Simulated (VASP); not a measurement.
Bulk ZnSe (zinc blende, no vacuum) strained as in a (110) film: uniaxial in-plane strain along [001], the other in-plane axis held fixed, normal axis and ions relaxed with PBEsol. Gaps from mBJ with SOC in VASP (PAW), over mesh and path in the film cell's folded zone.

```csv
strain (%),gap (eV)
-1,2.722
+1,2.693
```

Question: Take the line through the two rows and predict the gap at -2 %.

Answer: The slope is -0.014 eV per cent, which gives 2.708 + (-0.014)(-2) = 2.74 eV. The run gave 2.73 eV, -0.01 eV from the line.

Runs of the series that failed, ran out of time, didn't relax or are held back are left out.

The compound is ZnSe in the zinc blende structure.
